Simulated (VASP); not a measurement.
Calculation: PBE GGA, VASP's PBE PAW potentials (set 64) (plane waves; VASP).

VASP ran on this input.

KPOINTS:
```
Automatic mesh
0
Gamma
7 7 7
0 0 0
```

**INCAR**
```
ALGO  =  Normal
EDIFF  =  1E-6
EDIFFG  =  -0.005
ENCUT  =  300
GGA  =  PE
IBRION  =  2
ISIF  =  2
ISMEAR  =  0
LASPH  =  .TRUE.
LCHARG  =  .FALSE.
LMAXMIX  =  4
LREAL  =  .FALSE.
LWAVE  =  .FALSE.
NELM  =  100
NSW  =  50
PREC  =  Accurate
SIGMA  =  0.01
SYSTEM  =  ZnS
```

### POSCAR
```
ZnS
1
    0.0000000000     2.6936850000     2.6936850000
    2.6936850000     0.0000000000     2.6936850000
    2.6936850000     2.6936850000     0.0000000000
Zn S
1 1
Direct
  0.0045200000   0.0020090000  -0.0061440000
  0.2454800000   0.2479910000   0.2561440000
```

POTCAR, in this order: Zn S (PBE.64 set). Program: vasp_std.

What VASP printed:

File OSZICAR:
```
       N       E                     dE             d eps       ncg     rms          rms(c)
DAV:   1     0.682778347017E+02    0.68278E+02   -0.68313E+03  4496   0.113E+03
DAV:   2    -0.333723372019E+01   -0.71615E+02   -0.68615E+02  5047   0.224E+02
DAV:   3    -0.721961227887E+01   -0.38824E+01   -0.38710E+01  5432   0.567E+01
DAV:   4    -0.725930075645E+01   -0.39688E-01   -0.39681E-01  5117   0.612E+00
DAV:   5    -0.725987982690E+01   -0.57907E-03   -0.57906E-03  5437   0.724E-01    0.726E+00
DAV:   6    -0.685067093060E+01    0.40921E+00   -0.93584E-01  6866   0.348E+01    0.557E+00
DAV:   7    -0.683291679534E+01    0.17754E-01   -0.33065E-01  4782   0.532E+00    0.277E+00
DAV:   8    -0.683232990719E+01    0.58689E-03   -0.53252E-03  5262   0.707E-01    0.774E-01
DAV:   9    -0.683258155965E+01   -0.25165E-03   -0.11420E-03  5142   0.301E-01    0.116E-01
DAV:  10    -0.683272297008E+01   -0.14141E-03   -0.12594E-04  4867   0.121E-01    0.568E-02
DAV:  11    -0.683273950198E+01   -0.16532E-04   -0.29347E-05  5255   0.733E-02    0.530E-03
DAV:  12    -0.683274042800E+01   -0.92602E-06   -0.30638E-06  5066   0.250E-02
   1 F= -.68327404E+01 E0= -.68327404E+01  d E =-.683274E+01
       N       E                     dE             d eps       ncg     rms          rms(c)
DAV:   1    -0.683596590788E+01   -0.32264E-02   -0.10021E+00  4692   0.846E+00    0.287E-01
DAV:   2    -0.683748179809E+01   -0.15159E-02   -0.15614E-02  5152   0.111E+00    0.984E-02
DAV:   3    -0.683744721460E+01    0.34583E-04   -0.14676E-04  5272   0.135E-01    0.655E-02
DAV:   4    -0.683743526658E+01    0.11948E-04   -0.10607E-04  5086   0.897E-02    0.141E-02
DAV:   5    -0.683743564109E+01   -0.37451E-06   -0.18815E-05  4637   0.375E-02    0.125E-02
DAV:   6    -0.683743568185E+01   -0.40761E-07   -0.70665E-07  2767   0.112E-02
   2 F= -.68374357E+01 E0= -.68374357E+01  d E =-.469525E-02
       N       E                     dE             d eps       ncg     rms          rms(c)
DAV:   1    -0.683767974676E+01   -0.24411E-03   -0.41017E-01  4677   0.540E+00    0.183E-01
DAV:   2    -0.683829419351E+01   -0.61445E-03   -0.63194E-03  5187   0.698E-01    0.617E-02
DAV:   3    -0.683828045540E+01    0.13738E-04   -0.57625E-05  5217   0.780E-02    0.414E-02
DAV:   4    -0.683827582942E+01    0.46260E-05   -0.44335E-05  5085   0.568E-02    0.879E-03
DAV:   5    -0.683827591966E+01   -0.90240E-07   -0.81432E-06  4612   0.245E-02
   3 F= -.68382759E+01 E0= -.68382759E+01  d E =-.553549E-02
       N       E                     dE             d eps       ncg     rms          rms(c)
DAV:   1    -0.683827370923E+01    0.21202E-05   -0.10815E-03  4697   0.277E-01    0.126E-02
DAV:   2    -0.683827532812E+01   -0.16189E-05   -0.17727E-05  5227   0.359E-02    0.324E-03
DAV:   3    -0.683827533225E+01   -0.41268E-08   -0.16257E-07  2546   0.421E-03
   4 F= -.68382753E+01 E0= -.68382753E+01  d E =-.553490E-02
       N       E                     dE             d eps       ncg     rms          rms(c)
DAV:   1    -0.683828816920E+01   -0.12841E-04   -0.51261E-03  4662   0.603E-01    0.202E-02
DAV:   2    -0.683829586145E+01   -0.76922E-05   -0.78875E-05  5162   0.780E-02    0.669E-03
DAV:   3    -0.683829568581E+01    0.17564E-06   -0.65903E-07  3661   0.839E-03
   5 F= -.68382957E+01 E0= -.68382957E+01  d E =-.203536E-04
       N       E                     dE             d eps       ncg     rms          rms(c)
DAV:   1    -0.683829669853E+01   -0.83708E-06   -0.11389E-03  4667   0.284E-01    0.966E-03
DAV:   2    -0.683829823608E+01   -0.15376E-05   -0.16042E-05  5227   0.349E-02    0.330E-03
DAV:   3    -0.683829821549E+01    0.20595E-07   -0.13879E-07  2501   0.398E-03
   6 F= -.68382982E+01 E0= -.68382982E+01  d E =-.228832E-04
```

File OUTCAR:
```
------------------------ aborting loop because EDIFF is reached ----------------------------------------
  FORCE on cell =-STRESS in cart. coord.  units (eV):
  Direction    XX          YY          ZZ          XY          YZ          ZX
  --------------------------------------------------------------------------------------
  Total        0.5473031      0.5472935      0.5473002     -0.0030629      0.0023265      0.0022186
  in kB       22.4320035     22.4316122     22.4318849     -0.1255382      0.0953538      0.0909333
  external PRESSURE =      22.4318335 kB  Pullay stress =       0.0000000 kB
  volume of cell :       39.09
      direct lattice vectors                 reciprocal lattice vectors
     0.000000000  2.693685000  2.693685000    -0.185619328  0.185619328  0.185619328
     2.693685000  0.000000000  2.693685000     0.185619328 -0.185619328  0.185619328
     2.693685000  2.693685000  0.000000000     0.185619328  0.185619328 -0.185619328
  FREE ENERGIE OF THE ION-ELECTRON SYSTEM (eV)
  ---------------------------------------------------
  free  energy   TOTEN  =        -6.8382982155 eV

  energy  without entropy=       -6.8382982155  energy(sigma->0) =       -6.83829822

 reached required accuracy - stopping structural energy minimisation
```
(Selected blocks of OUTCAR.)

CONTCAR:
```
ZnS
   1.00000000000000
     0.0000000000000000    2.6936849999999999    2.6936849999999999
     2.6936849999999999    0.0000000000000000    2.6936849999999999
     2.6936849999999999    2.6936849999999999    0.0000000000000000
  Zn              S
     1     1
Direct
     0.9999408181659769    0.9999567746826755    0.0001115005538342
     0.2500591818340231    0.2500432253173245    0.2498884994461657
```

At this cut-off the stress carries a Pulay error, which pulls relaxed volumes low.

The structure comes from a computed database's ZnS entry; how it stands against other phases isn't given here. In the starting cell atoms are displaced from their ideal sites. This run relaxes the ions in a fixed cell. The run is one of a series of settings (EDIFFG = -0.005, IBRION = 2, NSW = 50 against the base run), some of them coarse on purpose.
